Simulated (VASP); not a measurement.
A convergence study with VASP on TiSi2 (space group no. 70 when undisturbed): a few settings are varied, all else stays as given below, so the limit is that of these other settings. One atom is moved off its site, so that forces are finite.

```yaml
crystal:
  lattice:
    - [0.00000, 4.12987, 4.27569]
    - [2.39668, 0.00000, 4.27569]
    - [2.39668, 4.12987, 0.00000]
  atoms:
    - { symbol: Ti, position: [0.50585, 0.50585, 0.49415] }
    - { symbol: Ti, position: [0.75000, 0.75000, 0.75000] }
    - { symbol: Si, position: [0.83743, 0.16257, 0.83743] }
    - { symbol: Si, position: [0.16257, 0.83743, 0.16257] }
    - { symbol: Si, position: [0.41257, 0.08743, 0.41257] }
    - { symbol: Si, position: [0.08743, 0.41257, 0.08743] }
```

Level of theory: PBE GGA, VASP's PBE PAW potentials (set 64) (plane waves; VASP). The last row used: 300 eV cut-off, 9×9×9 Γ-centred mesh, Gaussian smearing of 0.10 eV, potentials Ti_sv Si.

| setting | E (eV/atom) | pressure (GPa) | largest force (eV/Å) | irreducible k-points |
|---|---|---|---|---|
| NBANDS = 20 | … | … | … | 205 |
| NBANDS = 21 | -6.7735 | 0.53 | 0.726 | 205 |
| NBANDS = 22 | -6.7735 | 0.53 | 0.726 | 205 |
| NBANDS = 23 | -6.7735 | 0.52 | 0.726 | 205 |
| NBANDS = 24 | -6.7735 | 0.53 | 0.726 | 205 |
| NBANDS = 26 | -6.7735 | 0.53 | 0.726 | 205 |
| NBANDS = 30 | -6.7735 | 0.53 | 0.726 | 205 |
| NBANDS = 36 | -6.7735 | 0.53 | 0.726 | 205 |
| NBANDS = 52 | -6.7735 | 0.53 | 0.726 | 205 |

**Question.** Some entries are withheld; supply them.

**Answer.** 
- NBANDS = 20, E (eV/atom): -6.7000
- NBANDS = 20, pressure (GPa): 1.33
- NBANDS = 20, largest force (eV/Å): 0.688

VASP warned of too few bands at NBANDS = 20; NBANDS = 21.

Left out are rungs that failed or repeat a setting and relaxations that didn't move; long series are thinned to 24 rows.

The structure comes from a computed database's TiSi2 entry (space group no. 70); how it stands against other phases isn't given here. The cell was not relaxed at this level, it is distorted from the ideal structure.
